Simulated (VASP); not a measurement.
```yaml
crystal:
  lattice:
    - [1.59500, -2.76262, 0.00000]
    - [1.59500, 2.76262, 0.00000]
    - [0.00000, 0.00000, 5.05000]
  atoms:
    - { symbol: Hf, position: [0.33333, 0.66667, 0.25000] }
    - { symbol: Hf, position: [0.66667, 0.33333, 0.75000] }
```

The base run (VASP): PBE GGA, plane waves, VASP's PBE PAW potentials (set 64). Run with 400 eV cut-off, 12×12×7 Γ-centred mesh, first-order Methfessel-Paxton smearing of 0.10 eV, potentials Hf_pv.

The k-mesh is varied, in both its spacing (KSPACING) and its centring (KGAMMA), so rows that differ in both don't show the effect of spacing alone. ΔE counts from the most expensive setting, which is not the densest mesh: the base run's is denser. The base run took about 40 core-seconds. Costs are core time on shared hosts, one run each; read them as rough ratios.

Pressures at a finite cut-off, here 400 eV, hold a Pulay part, which this task's highest cut-off puts under 0.2 GPa.

```json
[
 {"setting": "KGAMMA = .TRUE., KSPACING = 0.5, KPOINTS file removed", "cost over the base run": "about 1/3", "electronic steps": "12", "ΔE (meV/atom)": "1.9", "pressure (GPa)": "0.30"},
 {"setting": "KGAMMA = .TRUE., KSPACING = 0.35, KPOINTS file removed", "cost over the base run": "about 1/2", "electronic steps": "12", "ΔE (meV/atom)": "-0.5", "pressure (GPa)": "1.16"},
 {"setting": "KGAMMA = .FALSE., KSPACING = 0.4, KPOINTS file removed", "cost over the base run": "within a factor of 2", "electronic steps": "12", "ΔE (meV/atom)": "-5.7", "pressure (GPa)": "0.88"},
 {"setting": "base run", "cost over the base run": "reference", "electronic steps": "12", "ΔE (meV/atom)": "-0.2", "pressure (GPa)": "0.94"},
 {"setting": "KGAMMA = .TRUE., KSPACING = 0.2, KPOINTS file removed", "cost over the base run": "within a factor of 2", "electronic steps": "12", "ΔE (meV/atom)": "-0.2", "pressure (GPa)": "0.94"},
 {"setting": "KGAMMA = .FALSE., KSPACING = 0.25, KPOINTS file removed", "cost over the base run": "within a factor of 2", "electronic steps": "12", "ΔE (meV/atom)": "0.0", "pressure (GPa)": "0.91"}
]
```

Left out are runs that failed, have no time on record or changed the cell.

The compound is Hf in the hcp structure. The cell was not relaxed at this level.
